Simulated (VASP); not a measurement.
Consider the following.

```xyz
1
Lattice="0.0000 2.3890 2.3890 2.3890 0.0000 2.3890 2.3890 2.3890 0.0000" Properties=species:S:1:pos:R:3 pbc="T T T"
Sr     4.7780     4.7780     4.7780
```

These are PBEsol GGA, VASP's PBE PAW potentials (set 64) (plane waves; VASP) values and carry that method's errors. Settings: 500 eV cut-off, 13×13×13 Γ-centred mesh, first-order Methfessel-Paxton smearing of 0.10 eV, potentials Sr_sv.

Energy and stress use the plane-wave basis of the starting cell.

Problem. The ions, cell shape and volume at an external pressure of 30.0 GPa are relaxed. Give the cell that the relaxation ends in.

Solution. 
```xyz
1
Lattice="0.0000 2.2722 2.2722 2.2722 0.0000 2.2722 2.2722 2.2722 0.0000" Properties=species:S:1:pos:R:3 pbc="T T T"
Sr     0.0000     0.0000     0.0000
```
Space group Fm-3m (225), at a tolerance of 0.03 Å.

Problem. How do energy and volume change from the first to the last step?

Solution. The energy (σ→0) changes by +586.1 meV/atom and the volume by -14.0 %, in 3 ionic steps.

```tsv
step	E(σ→0) (eV)	max force (eV/Å)	pressure (GPa)	volume (Å³)
1	-0.8002	0.000	20.07	27.27
2	0.2811	0.000	38.47	21.13
3	-0.2141	0.000	30.02	23.46
```

The crystal is Sr held in the fcc structure, its phase at ambient pressure. Real Sr leaves fcc for other phases well below 30 GPa, so the compressed cell is hypothetical. This run relaxes it under an external pressure of 30 GPa. Symmetry was kept, so distortions that lower it aren't found.
